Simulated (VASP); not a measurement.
Computed with PBE GGA, VASP's PBE PAW potentials (set 64) (plane waves; VASP 6.6.1).

VASP ran on this input.

POSCAR:
```
Ge
1
    0.0000000000     2.8918488805     2.8918488805
    2.8918488805     0.0000000000     2.8918488805
    2.8918488805     2.8918488805     0.0000000000
Ge
2
Direct
  0.0000000000   0.0000000000   0.0000000000
  0.2500000000   0.2500000000   0.2500000000
```

INCAR:
```
SYSTEM = Ge
PREC = Normal
ENCUT = 400
EDIFF = 1E-5
NELM = 100
ALGO = Fast
LREAL = .FALSE.
LASPH = .TRUE.
ISMEAR = 0
SIGMA = 0.05
GGA = PE
LMAXMIX = 4
LWAVE = .TRUE.
LCHARG = .FALSE.
NELMIN = 4
IBRION = 2
ISIF = 2
NSW = 20
EDIFFG = -0.03
```

**KPOINTS**
```
Automatic mesh
0
Gamma
8 8 8
0 0 0
```

POTCAR, in this order: Ge (PBE.64 set). Program: vasp_std.

The run wrote:

OSZICAR:
```
       N       E                     dE             d eps       ncg     rms          rms(c)
DAV:   1     0.111828805552E+02    0.11183E+02   -0.28606E+03   464   0.671E+02
DAV:   2    -0.873833297725E+01   -0.19921E+02   -0.19465E+02   720   0.799E+01
DAV:   3    -0.904622785514E+01   -0.30789E+00   -0.30785E+00   544   0.135E+01
DAV:   4    -0.904673657273E+01   -0.50872E-03   -0.50872E-03   656   0.617E-01
DAV:   5    -0.904673673349E+01   -0.16076E-06   -0.16051E-06   552   0.897E-03    0.282E+00
RMM:   6    -0.899963363297E+01    0.47103E-01   -0.17877E-02   464   0.913E-01    0.173E+00
RMM:   7    -0.897692171752E+01    0.22712E-01   -0.50739E-02   476   0.164E+00    0.111E-01
RMM:   8    -0.897831676035E+01   -0.13950E-02   -0.30449E-03   464   0.476E-01    0.277E-02
RMM:   9    -0.897843149395E+01   -0.11473E-03   -0.39483E-04   464   0.173E-01    0.253E-02
RMM:  10    -0.897845564891E+01   -0.24155E-04   -0.64567E-05   432   0.668E-02    0.530E-03
RMM:  11    -0.897845707430E+01   -0.14254E-05   -0.96129E-06   329   0.257E-02
   1 F= -.89784571E+01 E0= -.89782935E+01  d E =-.897846E+01
```

OUTCAR:
```
------------------------ aborting loop because EDIFF is reached ----------------------------------------
  FORCE on cell =-STRESS in cart. coord.  units (eV):
  Direction    XX          YY          ZZ          XY          YZ          ZX
  --------------------------------------------------------------------------------------
  Total       -0.0095361     -0.0095361     -0.0095361      0.0000000      0.0000000      0.0000000
  in kB       -0.3158817     -0.3158817     -0.3158817      0.0000000      0.0000000      0.0000000
  external PRESSURE =      -0.3158817 kB  Pullay stress =       0.0000000 kB
  volume of cell :       48.37
      direct lattice vectors                 reciprocal lattice vectors
     0.000000000  2.891848880  2.891848880    -0.172899768  0.172899768  0.172899768
     2.891848880  0.000000000  2.891848880     0.172899768 -0.172899768  0.172899768
     2.891848880  2.891848880  0.000000000     0.172899768  0.172899768 -0.172899768
 POSITION                                       TOTAL-FORCE (eV/Angst)
 -----------------------------------------------------------------------------------
      0.00000      0.00000      0.00000         0.000000      0.000000      0.000000
      1.44592      1.44592      1.44592        -0.000000     -0.000000     -0.000000
 -----------------------------------------------------------------------------------
    total drift:                                0.000000      0.000000      0.000000
  FREE ENERGIE OF THE ION-ELECTRON SYSTEM (eV)
  ---------------------------------------------------
  free  energy   TOTEN  =        -8.9784570743 eV

  energy  without entropy=       -8.9781299439  energy(sigma->0) =       -8.97829351

 reached required accuracy - stopping structural energy minimisation
```
(Selected blocks of OUTCAR.)

OUTCAR:
```
 val. band max:        2.9144371726   @ k =   0.1250   0.0000   0.0000

 cond. band min:       3.2155384848   @ k =   0.5000   0.0000   0.0000


 Fermi energy:         3.1984636758

 k-point     1 :       0.0000    0.0000    0.0000
  band No.  band energies     occupation
      1      -9.0661      2.00000
      2       2.6924      2.00000
      3       3.2226      0.49434
      4       3.2226      0.49434
      5       3.2226      0.49432
      6       5.7321      0.00000
      7       5.7321      0.00000
      8       5.7321      0.00000

 k-point     2 :       0.1250    0.0000    0.0000
  band No.  band energies     occupation
      1      -8.8881      2.00000
      2       0.7617      2.00000
      3       2.9144      2.00000
      4       2.9144      2.00000
      5       3.9860      0.00000
      6       6.1473      0.00000
      7       6.1473      0.00000
      8       6.5154      0.00000

 k-point     3 :       0.2500    0.0000    0.0000
  band No.  band energies     occupation
      1      -8.3733      2.00000
      2      -1.4274      2.00000
      3       2.4032      2.00000
      4       2.4032      2.00000
      5       3.6828      0.00000
      6       6.7532      0.00000
      7       6.7533      0.00000
      8       8.4852      0.00000

 k-point     4 :       0.3750    0.0000    0.0000
  band No.  band energies     occupation
      1      -7.6264      2.00000
      2      -3.2432      2.00000
      3       2.0382      2.00000
      4       2.0382      2.00000
      5       3.3404      0.00006
      6       6.9266      0.00000
      7       6.9266      0.00000
      8      10.3099      0.00000

 k-point     5 :       0.5000    0.0000    0.0000
  band No.  band energies     occupation
      1      -7.1396      2.00000
      2      -4.0947      2.00000
      3       1.9109      2.00000
      4       1.9109      2.00000
      5       3.2155      0.62913
      6       6.9082      0.00000
      7       6.9082      0.00000
...
```

The crystal is Ge in the diamond structure. It was relaxed first, which changed the volume by +7 %. The printed band edges don't bound a gap, since they leave out the partly filled level at Γ (3.2226 eV). This level is threefold, the p-like top of the valence band. The s-like level that should lie above it, in the conduction band, has dropped below it (2.6924 eV) and is full. Too few electrons are then left to fill the threefold level, so PBE without spin–orbit coupling makes Ge gapless at this relaxed volume, while real Ge is a semiconductor. The conduction band at L (3.2155 eV) also lies just below the threefold level and takes some of its electrons.
